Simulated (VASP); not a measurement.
All values below come from LDA (Ceperley-Alder, Perdew-Zunger), VASP's LDA PAW potentials (set 64) (plane waves; VASP 6.6.1).

Input for VASP

File KPOINTS:
```
Automatic mesh
0
Gamma
15 15 15
0 0 0
```

### INCAR
```
LMAXMIX=4
EDIFF=1E-6   # SCF stop (eV)
IBRION=2   # conjugate gradients
SYSTEM=Rh
LASPH=.TRUE.
LCHARG=.FALSE.
ENCUT=400   # plane-wave cut-off (eV)
NSW=60   # most ionic steps
ISMEAR=1   # Methfessel-Paxton
PREC=Accurate
ISIF=3   # ions, shape and volume
SIGMA=0.1
NELM=100   # most electronic steps
EDIFFG=-0.01
ALGO=Normal
LWAVE=.FALSE.
LREAL=.FALSE.   # projection in real space or not
```

File POSCAR:
```
Rh
1
    0.0000000000     1.8765507637     1.8765507637
    1.8765507637     0.0000000000     1.8765507637
    1.8765507637     1.8765507637     0.0000000000
Rh
1
Direct
  0.0000000000   0.0000000000   0.0000000000
```

POTCAR, in this order: Rh_pv (LDA.64 set). Program: vasp_std.

Output

**OSZICAR**
```
       N       E                     dE             d eps       ncg     rms          rms(c)
DAV:   1     0.941884775585E+02    0.94188E+02   -0.81294E+03  2656   0.122E+03
DAV:   2    -0.800046835028E+01   -0.10219E+03   -0.97983E+02  2721   0.345E+02
DAV:   3    -0.924535661964E+01   -0.12449E+01   -0.12383E+01  3054   0.434E+01
DAV:   4    -0.925252803515E+01   -0.71714E-02   -0.71709E-02  2898   0.340E+00
DAV:   5    -0.925263081682E+01   -0.10278E-03   -0.10278E-03  3011   0.381E-01    0.117E+01
DAV:   6    -0.871293712847E+01    0.53969E+00   -0.12123E+00  2754   0.164E+01    0.403E+00
DAV:   7    -0.868842978141E+01    0.24507E-01   -0.24427E-02  3009   0.193E+00    0.186E+00
DAV:   8    -0.868280542336E+01    0.56244E-02   -0.46143E-03  2823   0.113E+00    0.199E-01
DAV:   9    -0.868267228654E+01    0.13314E-03   -0.11437E-04  3099   0.173E-01    0.511E-02
DAV:  10    -0.868267796769E+01   -0.56812E-05   -0.29877E-06  2832   0.257E-02    0.364E-03
DAV:  11    -0.868267798345E+01   -0.15757E-07   -0.19746E-07  1557   0.662E-03
   1 F= -.86826780E+01 E0= -.86826269E+01  d E =-.868268E+01
       N       E                     dE             d eps       ncg     rms          rms(c)
DAV:   1    -0.868732451499E+01   -0.46465E-02   -0.72745E-02  2751   0.451E+00    0.516E-01
DAV:   2    -0.868261353330E+01    0.47110E-02   -0.11349E-02  2736   0.163E+00    0.864E-02
DAV:   3    -0.868255292207E+01    0.60611E-04   -0.17061E-04  2901   0.184E-01    0.488E-02
DAV:   4    -0.868255704593E+01   -0.41239E-05   -0.34004E-05  2802   0.730E-02    0.321E-03
DAV:   5    -0.868255684473E+01    0.20120E-06   -0.61448E-07  1878   0.126E-02
   2 F= -.86825568E+01 E0= -.86825068E+01  d E =0.121139E-03
       N       E                     dE             d eps       ncg     rms          rms(c)
DAV:   1    -0.868557029911E+01   -0.30133E-02   -0.44063E-02  2754   0.352E+00    0.394E-01
DAV:   2    -0.868272237516E+01    0.28479E-02   -0.68862E-03  2724   0.127E+00    0.696E-02
DAV:   3    -0.868268680937E+01    0.35566E-04   -0.10159E-04  2892   0.142E-01    0.384E-02
DAV:   4    -0.868268917514E+01   -0.23658E-05   -0.20387E-05  2781   0.566E-02    0.245E-03
DAV:   5    -0.868268908076E+01    0.94385E-07   -0.41293E-07  1782   0.104E-02
   3 F= -.86826891E+01 E0= -.86826382E+01  d E =-.110973E-04
```

**OUTCAR**
```
------------------------ aborting loop because EDIFF is reached ----------------------------------------
  FORCE on cell =-STRESS in cart. coord.  units (eV):
  Direction    XX          YY          ZZ          XY          YZ          ZX
  --------------------------------------------------------------------------------------
  Total        0.0010716      0.0010716      0.0010716      0.0000000      0.0000000      0.0000000
  in kB        0.1300178      0.1300178      0.1300178      0.0000000      0.0000000      0.0000000
  external PRESSURE =       0.1300178 kB  Pullay stress =       0.0000000 kB
  volume of cell :       13.20
      direct lattice vectors                 reciprocal lattice vectors
     0.000000000  1.875990800  1.875990800    -0.266525827  0.266525827  0.266525827
     1.875990800 -0.000000000  1.875990800     0.266525827 -0.266525827  0.266525827
     1.875990800  1.875990800 -0.000000000     0.266525827  0.266525827 -0.266525827
 POSITION                                       TOTAL-FORCE (eV/Angst)
 -----------------------------------------------------------------------------------
      0.00000      0.00000      0.00000         0.000000      0.000000      0.000000
 -----------------------------------------------------------------------------------
    total drift:                                0.000000     -0.000000      0.000000
  FREE ENERGIE OF THE ION-ELECTRON SYSTEM (eV)
  ---------------------------------------------------
  free  energy   TOTEN  =        -8.6826890808 eV

  energy  without entropy=       -8.6825363143  energy(sigma->0) =       -8.68263816

 reached required accuracy - stopping structural energy minimisation
```
(Selected blocks of OUTCAR.)

File CONTCAR:
```
Rh
   1.00000000000000
     0.0000000000000000    1.8759907999407901    1.8759907999407901
     1.8759907999407901   -0.0000000000000000    1.8759907999407901
     1.8759907999407901    1.8759907999407901   -0.0000000000000000
  Rh
     1
Direct
     0.0000000000000000    0.0000000000000000    0.0000000000000000
```

The compound is Rh in the fcc structure. This run relaxes it. Symmetry was kept, so distortions that lower it aren't found. The start is the result of an earlier pass.
